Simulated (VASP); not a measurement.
# In20P20H2O in VASP: single point with PBE+D3(BJ)

Aim: the single point of In20P20H2O with PBE+D3(BJ).

Program: VASP 6.6.1. These are calculated values, not measurements. Logs are shortened: lines on timing, memory, paths and dates and some standing lists are left out, and cuts for length are marked.

## (1) The slab as given

The cell holds a slab with vacuum, 43 atoms: a = 8.300 Å, b = 11.738 Å, c = 23.800 Å, α = 90.00°, β = 90.00°, γ = 90.00°.

The cell was built by a generator and needn't be a form met in nature.

## (2) Single point, PBE+D3(BJ)

The input, INCAR:

```
SYSTEM = In20P20H2O
PREC     = Accurate       ! precision mode
ENCUT    = 400            ! plane-wave cutoff, eV
EDIFF    = 1E-6           ! SCF threshold, eV
ISMEAR   = 0              ! smearing method
SIGMA    = 0.05           ! smearing width, eV
LREAL    = Auto         
LASPH    = .True.         ! aspherical terms in the spheres
NELM     = 80             ! most SCF steps
ALGO     = Normal         ! electronic algorithm
ISIF     = 2              ! what is computed and relaxed
LWAVE    = .False.        ! write WAVECAR
LCHARG   = .False.        ! write CHGCAR
GGA      = PE             ! functional
IVDW     = 12             ! dispersion correction
NBANDS   = 211            ! bands
ISYM     = 0
```

The input, KPOINTS:

```
Automatic mesh
0
Gamma
  2 2 1
  0 0 0
```

The input, POSCAR:

```
In20P20H2O
1.0
    8.3000193976      0.0000000000      0.0000000000
    0.0000000000     11.7380000000      0.0000000000
    0.0000000000      0.0000000000     23.8000193976
In P O H
20 20 1 2
Direct
    0.0000000000      0.0000000000      0.1050419312
    0.7500000000      0.2500000000      0.1922269378
    0.2500000000      0.2500000000      0.1922269378
    0.5000000000      0.0000000000      0.1050419312
    0.5000000000      0.0000000000      0.2794119445
    0.2500000000      0.2500000000      0.3665969511
    0.7500000000      0.2500000000      0.3665969511
    0.0000000000      0.0000000000      0.2794119445
    0.0000000000      0.0000000000      0.4537819578
    0.5000000000      0.0000000000      0.4537819578
    0.0000000000      0.5000000000      0.1050419312
    0.7500000000      0.7500000000      0.1922269378
    0.2500000000      0.7500000000      0.1922269378
    0.5000000000      0.5000000000      0.1050419312
    0.5000000000      0.5000000000      0.2794119445
    0.2500000000      0.7500000000      0.3665969511
    0.7500000000      0.7500000000      0.3665969511
    0.0000000000      0.5000000000      0.2794119445
    0.0000000000      0.5000000000      0.4537819578
    0.5000000000      0.5000000000      0.4537819578
    0.0000000000      0.3750000000      0.1922269378
    0.5000000000      0.3750000000      0.1922269378
    0.7500000000      0.1250000000      0.1050419312
    0.2500000000      0.1250000000      0.1050419312
    0.5000000000      0.3750000000      0.3665969511
    0.0000000000      0.3750000000      0.3665969511
    0.2500000000      0.1250000000      0.2794119445
    0.7500000000      0.1250000000      0.2794119445
    0.7500000000      0.1250000000      0.4537819578
    0.2500000000      0.1250000000      0.4537819578
    0.0000000000      0.8750000000      0.1922269378
    0.5000000000      0.8750000000      0.1922269378
    0.7500000000      0.6250000000      0.1050419312
    0.2500000000      0.6250000000      0.1050419312
    0.5000000000      0.8750000000      0.3665969511
    0.0000000000      0.8750000000      0.3665969511
    0.2500000000      0.6250000000      0.2794119445
    0.7500000000      0.6250000000      0.2794119445
    0.7500000000      0.6250000000      0.4537819578
    0.2500000000      0.6250000000      0.4537819578
    0.5000000000      0.5000000000      0.5448124718
    0.5200687750      0.4357638887      0.5687214122
    0.4799310016      0.5642368264      0.5687216784
```

Potentials or basis: VASP PAW PBE potentials, release 64 (In_d, P, O, H).

Command:

```
> cat potpaw_PBE.64/In_d/POTCAR potpaw_PBE.64/P/POTCAR potpaw_PBE.64/O/POTCAR potpaw_PBE.64/H/POTCAR > POTCAR
> mpirun -np 8 vasp_std > vasp.out
```

OUTCAR:

```text
SYSTEM = In20P20H2O
   PREC = Accurate
   ENCUT = 400
   EDIFF = 1E-6
   ISMEAR = 0
   LREAL = Auto
   LASPH = .True.
   NELM = 80
   ISIF = 2
   GGA = PE
   IVDW = 12
   ISYM = 0
 IVDW          = 12

 ion  position               nearest neighbor table
   1  0.000  0.000  0.105-  31 2.54  24 2.54  23 2.54
   2  0.750  0.250  0.192-  23 2.54  22 2.54  21 2.54  28 2.54
   3  0.250  0.250  0.192-  24 2.54  22 2.54  21 2.54  27 2.54
   4  0.500  0.000  0.105-  32 2.54  24 2.54  23 2.54
   5  0.500  0.000  0.279-  35 2.54  28 2.54  27 2.54  32 2.54
   6  0.250  0.250  0.367-  27 2.54  26 2.54  25 2.54  30 2.54
   7  0.750  0.250  0.367-  28 2.54  26 2.54  25 2.54  29 2.54
   8  0.000  0.000  0.279-  36 2.54  28 2.54  27 2.54  31 2.54
   9  0.000  0.000  0.454-  29 2.54  30 2.54  36 2.54
  10  0.500  0.000  0.454-  29 2.54  30 2.54  35 2.54
  11  0.000  0.500  0.105-  21 2.54  33 2.54  34 2.54
  12  0.750  0.750  0.192-  33 2.54  32 2.54  31 2.54  38 2.54
  13  0.250  0.750  0.192-  34 2.54  32 2.54  31 2.54  37 2.54
  14  0.500  0.500  0.105-  22 2.54  33 2.54  34 2.54
  15  0.500  0.500  0.279-  25 2.54  37 2.54  38 2.54  22 2.54
  16  0.250  0.750  0.367-  37 2.54  36 2.54  35 2.54  40 2.54
  17  0.750  0.750  0.367-  38 2.54  36 2.54  35 2.54  39 2.54
  18  0.000  0.500  0.279-  26 2.54  37 2.54  38 2.54  21 2.54
  19  0.000  0.500  0.454-  39 2.54  40 2.54  26 2.54
  20  0.500  0.500  0.454-  41 2.17  40 2.54  39 2.54  25 2.54
  21  0.000  0.375  0.192-  11 2.54   3 2.54   2 2.54  18 2.54
  22  0.500  0.375  0.192-  14 2.54   3 2.54   2 2.54  15 2.54
  23  0.750  0.125  0.105-   2 2.54   1 2.54   4 2.54
  24  0.250  0.125  0.105-   3 2.54   1 2.54   4 2.54
  25  0.500  0.375  0.367-  15 2.54   7 2.54   6 2.54  20 2.54
  26  0.000  0.375  0.367-  18 2.54   7 2.54   6 2.54  19 2.54
  27  0.250  0.125  0.279-   6 2.54   5 2.54   8 2.54   3 2.54
  28  0.750  0.125  0.279-   7 2.54   5 2.54   8 2.54   2 2.54
  29  0.750  0.125  0.454-   9 2.54  10 2.54   7 2.54
  30  0.250  0.125  0.454-   9 2.54  10 2.54   6 2.54
  31  0.000  0.875  0.192-   1 2.54  12 2.54  13 2.54   8 2.54
  32  0.500  0.875  0.192-   4 2.54  12 2.54  13 2.54   5 2.54
  33  0.750  0.625  0.105-  12 2.54  11 2.54  14 2.54
  34  0.250  0.625  0.105-  13 2.54  11 2.54  14 2.54
  35  0.500  0.875  0.367-   5 2.54  16 2.54  17 2.54  10 2.54
  36  0.000  0.875  0.367-   8 2.54  16 2.54  17 2.54   9 2.54
  37  0.250  0.625  0.279-  16 2.54  15 2.54  18 2.54  13 2.54
  38  0.750  0.625  0.279-  17 2.54  15 2.54  18 2.54  12 2.54
  39  0.750  0.625  0.454-  19 2.54  20 2.54  17 2.54
  40  0.250  0.625  0.454-  19 2.54  20 2.54  16 2.54
  41  0.500  0.500  0.545-  42 0.96  43 0.96  20 2.17
  42  0.520  0.436  0.569-  41 0.96
  43  0.480  0.564  0.569-  41 0.96

IMPORTANT INFORMATION: All symmetrisations will be switched off!
NOSYMM: (Re-)initialisation of all symmetry stuff for point group C_1.

----------------------------------------------------------------------------------------

                                     Primitive cell

  volume of cell :    2318.7318

  direct lattice vectors                    reciprocal lattice vectors
     8.300019398  0.000000000  0.000000000     0.120481646  0.000000000  0.000000000
     0.000000000 11.738000000  0.000000000     0.000000000  0.085193389  0.000000000
     0.000000000  0.000000000 23.800019398     0.000000000  0.000000000  0.042016772

  length of vectors
     8.300019398 11.738000000 23.800019398     0.120481646  0.085193389  0.042016772

  position of ions in fractional coordinates (direct lattice)
     0.000000000  0.000000000  0.105041931
     0.750000000  0.250000000  0.192226938
     0.250000000  0.250000000  0.192226938
     0.500000000  0.000000000  0.105041931
     0.500000000  0.000000000  0.279411944
     0.250000000  0.250000000  0.366596951
[... 35 lines left out ...]
     0.520068775  0.435763889  0.568721412
     0.479931002  0.564236826  0.568721678

  ion indices of the primitive-cell ions
   primitive index   ion index
                 1           1
                 2           2
                 3           3
                 4           4
                 5           5
                 6           6
[... 35 lines left out ...]
                42          42
                43          43

----------------------------------------------------------------------------------------

 KPOINTS: Automatic mesh

Automatic generation of k-mesh.
 Grid dimensions read from file:
 generate k-points for:    2    2    1

 Generating k-lattice:

  Cartesian coordinates                     Fractional coordinates (reciprocal lattice)
     0.060240823  0.000000000  0.000000000     0.500000000  0.000000000  0.000000000
     0.000000000  0.042596694  0.000000000     0.000000000  0.500000000  0.000000000
     0.000000000  0.000000000  0.042016772     0.000000000  0.000000000  1.000000000

  Length of vectors
     0.060240823  0.042596694  0.042016772

  Shift w.r.t. Gamma in fractional coordinates (k-lattice)
     0.000000000  0.000000000  0.000000000

 Subroutine IBZKPT returns following result:
 ===========================================

 Found      4 irreducible k-points:

 Following reciprocal coordinates:
            Coordinates               Weight
  0.000000  0.000000  0.000000      1.000000
  0.500000  0.000000  0.000000      1.000000
  0.000000  0.500000  0.000000      1.000000
  0.500000  0.500000  0.000000      1.000000
   k-points           NKPTS =      4   k-points in BZ     NKDIM =      4   number of bands    NBANDS=    216
   number of dos      NEDOS =    301   number of ions     NIONS =     43
   total plane-waves  NPLWV = 691200
   dimension x,y,z NGX =    54 NGY =   80 NGZ =  160
   dimension x,y,z NGXF=   108 NGYF=  160 NGZF=  320
   ions per type =              20  20   1   2
   NGX,Y,Z   is equivalent  to a cutoff of  10.82, 11.33, 11.18 a.u.
   NGXF,Y,Z  is equivalent  to a cutoff of  21.63, 22.66, 22.35 a.u.
 SYSTEM =  In20P20H2O
   PREC   = accura    normal or accurate (medium, high low for compatibility)
   ISTART =      0    job   : 0-new  1-cont  2-samecut
   ICHARG =      2    charge: 1-file 2-atom 10-const
   ISPIN  =      1    spin polarized calculation?
   LNONCOLLINEAR =      F non collinear calculations
   LSORBIT =      F    spin-orbit coupling
   LASPH  =      T    aspherical Exc in radial PAW
   ENCUT  =  400.0 eV  29.40 Ry    5.42 a.u.  13.54 19.14 38.81*2*pi/ulx,y,z
   NELM   =     80;   NELMIN=  2; NELMDL= -5     # of ELM steps
   EDIFF  = 0.1E-05   stopping-criterion for ELM
   LREAL  =      T    real-space projection
   EDIFFG = 0.1E-04   stopping-criterion for IOM
   NSW    =      0    number of steps for IOM
   IBRION =     -1    ionic relax: 0-MD 1-quasi-New 2-CG
   NFREE  =      0    steps in history (QN), initial steepest desc. (CG)
   ISIF   =      2    stress and relaxation
   ISYM   =      0    0-nonsym 1-usesym 2-fastsym
   POTIM  = 0.5000    time-step for ionic-motion
   TEBEG  =    0.0;   TEEND  =   0.0 temperature during run
   PSTRESS=    0.0 pullay stress
   NELECT =     368.0000    total number of electrons
   NUPDOWN=      -1.0000    fix difference up-down
   EMIN   =  10.00;   EMAX   =-10.00  energy-range for DOS
   EFERMI =   0.00;   METHOD = LEGACY
   ISMEAR =     0;   SIGMA  =   0.05  broadening in eV -4-tet -1-fermi 0-gaus
   EFERMI_NEDOS =   21; number of points for ismear=-14 and -15
   IALGO  =     38    algorithm
   IMIX   =      4    mixing-type and parameters
     AMIX     =   0.40;   BMIX     =  1.00
     AMIX_MAG =   1.60;   BMIX_MAG =  1.00
  volume/ion in A,a.u.               =      53.92       363.90
  Fermi-wavevector in a.u.,A,eV,Ry     =   0.886354  1.674966 10.689058  0.785624
  Thomas-Fermi vector in A             =   2.007509
   LORBIT       =      0    0 simple, 1 ext, 2 COOP (PROOUT), +10 PAW based schemes
   GGA     = PE    functional components
   LHFCALC =     F    Hartree Fock is set to
   AEXX    =    0.0000 exact exchange contribution
   IVDW    =    12    specifies the selected vdW correction
   LEPSILON=     F    determine dielectric tensor
   LRPA    =     F    only Hartree local field effects (RPA)
 non-spin polarized calculation
 Gauss-broadening in eV      SIGMA  =   0.05
  energy-cutoff  :      400.00
  volume of cell :     2318.73
 maximum number of plane-waves:     42137
   NGX = 27   NGY = 39   NGZ = 77

 number of electron     367.9999924 magnetization

 Free energy of the ion-electron system (eV)
  ---------------------------------------------------
  ext. energy  EPLUGINS =         0.00000000
  ---------------------------------------------------
  free energy    TOTEN  =      -169.86224984 eV

  energy without entropy =     -169.86224955  energy(sigma->0) =     -169.86224969

 E-fermi :   0.0365     XC(G=0):  -4.7750

 val. band max:       -0.1321366651   @ k =   0.0000   0.0000   0.0000
 cond. band min:       0.2008645116   @ k =   0.0000   0.0000   0.0000
 fundamental gap:      0.3330011767
 Fermi energy:         0.0365396607

 k-point     1 :       0.0000    0.0000    0.0000
  band No.  band energies     occupation
      1     -23.5150      2.00000
      2     -14.6157      2.00000
      3     -14.5994      2.00000
      4     -14.5946      2.00000
      5     -14.5872      2.00000
      6     -14.5826      2.00000
[... 188 lines left out ...]
    195       2.0230      0.00000
    196       2.2357      0.00000

 k-point     2 :       0.5000    0.0000    0.0000
  band No.  band energies     occupation
      1     -23.5147      2.00000
      2     -14.6130      2.00000
      3     -14.5946      2.00000
      4     -14.5916      2.00000
      5     -14.5858      2.00000
      6     -14.5809      2.00000
[... 188 lines left out ...]
    195       2.7107      0.00000
    196       2.7374      0.00000

 k-point     3 :       0.0000    0.5000    0.0000
  band No.  band energies     occupation
      1     -23.5150      2.00000
      2     -14.6147      2.00000
      3     -14.5951      2.00000
      4     -14.5922      2.00000
      5     -14.5896      2.00000
      6     -14.5856      2.00000
[... 188 lines left out ...]
    195       2.2823      0.00000
    196       2.2963      0.00000

 k-point     4 :       0.5000    0.5000    0.0000
  band No.  band energies     occupation
      1     -23.5148      2.00000
      2     -14.6126      2.00000
      3     -14.5927      2.00000
      4     -14.5893      2.00000
      5     -14.5865      2.00000
      6     -14.5832      2.00000
[... 188 lines left out ...]
    195       2.6234      0.00000
    196       2.6300      0.00000
 [bands above 196 left out]

------------------------ aborting loop because EDIFF is reached ----------------------------------------

 Edisp (eV)   -9.73494

 E8    (eV) :    -4.4311

  FORCE on cell =-STRESS in cart. coord.  units (eV):
  Direction    XX          YY          ZZ          XY          YZ          ZX
  --------------------------------------------------------------------------------------
  -------------------------------------------------------------------------------------
  Total      -0.59034    -5.60689    12.12703    -0.24507    -1.14991    -0.06030
  in kB      -0.40791    -3.87420     8.37943    -0.16934    -0.79456    -0.04167
  external pressure =        1.37 kB  Pullay stress =        0.00 kB

 VOLUME and BASIS-vectors are now :
 -----------------------------------------------------------------------------
  energy-cutoff  :      400.00
  volume of cell :     2318.73
      direct lattice vectors                 reciprocal lattice vectors
     8.300019398  0.000000000  0.000000000     0.120481646  0.000000000  0.000000000
     0.000000000 11.738000000  0.000000000     0.000000000  0.085193389  0.000000000
     0.000000000  0.000000000 23.800019398     0.000000000  0.000000000  0.042016772

 POSITION                                       TOTAL-FORCE (eV/Angst)
 -----------------------------------------------------------------------------------
      0.00000      0.00000      2.50000         0.000402      1.011403      0.977808
      6.22501      2.93450      4.57500        -0.001163     -0.365458      0.163246
      2.07500      2.93450      4.57500         0.001215     -0.366033      0.164205
      4.15001      0.00000      2.50000        -0.000372      1.011908      0.970396
      4.15001      0.00000      6.65001        -0.000303      0.431107      0.014629
      2.07500      2.93450      8.72501        -0.012766     -0.362212     -0.164213
[... 35 lines left out ...]
      4.31658      5.11500     13.53558         0.175633     -0.727792      0.479558
      3.98344      6.62301     13.53559        -0.222911      0.850808      0.142416
 -----------------------------------------------------------------------------------
    total drift:                                0.000013      0.003829      0.005622

  FREE ENERGIE OF THE ION-ELECTRON SYSTEM (eV)
  ---------------------------------------------------
  free  energy   TOTEN  =      -179.5971914195 eV

  energy  without entropy=     -179.5971911267  energy(sigma->0) =     -179.59719127
```

Wall time 11 min (8 MPI ranks of Intel Xeon 6975P-C (Granite Rapids), shared host); peak memory 0.48 GiB.

What came out:

- Free energy: -179.5972 eV
- Largest force: 2.373 eV/Å
- Band gap on the k mesh: 0.33 eV, direct
- Dispersion energy per atom: -0.226 eV

Forces in eV/Å, atoms in the order of the input:
```
In   0.000  1.011  0.978
In  -0.001 -0.365  0.163
In   0.001 -0.366  0.164
In   0.000  1.012  0.970
In   0.000  0.431  0.015
In  -0.013 -0.362 -0.164
In   0.013 -0.359 -0.165
In   0.001  0.411  0.067
In   0.004  0.967 -1.013
In  -0.003  0.973 -0.994
In  -0.001  1.015  0.969
In  -0.001 -0.383  0.167
In   0.001 -0.380  0.163
In   0.001  1.025  0.984
In   0.002  0.448  0.009
In  -0.105 -0.410  0.000
In   0.114 -0.427  0.000
In  -0.002  0.428  0.009
In  -0.004  1.118 -0.951
In  -0.023  1.270 -2.005
P    0.000 -0.548 -0.255
P    0.000 -0.553 -0.256
P   -0.001 -0.269 -1.250
P    0.001 -0.270 -1.250
P   -0.002 -0.613  0.304
P    0.001 -0.537  0.226
P    0.012 -0.078 -0.010
P   -0.012 -0.078 -0.008
P   -0.017 -0.234  1.276
P    0.015 -0.243  1.275
P    0.000 -0.544 -0.254
P    0.000 -0.544 -0.249
P   -0.001 -0.273 -1.259
P    0.001 -0.271 -1.256
P    0.001 -0.531  0.234
P   -0.001 -0.467  0.144
P   -0.001 -0.086 -0.019
P    0.000 -0.084 -0.028
P    0.038 -0.105  0.926
P   -0.006 -0.115  0.962
O    0.038 -0.738  0.761
H    0.176 -0.728  0.480
H   -0.223  0.851  0.142
```

Caveat: the cutoff is under 1.25 times the usual one of these potentials, so pressure, stress and relaxed cells hold a basis-set (Pulay) error; spin-orbit coupling is left out, which moves the levels of the heavy elements.
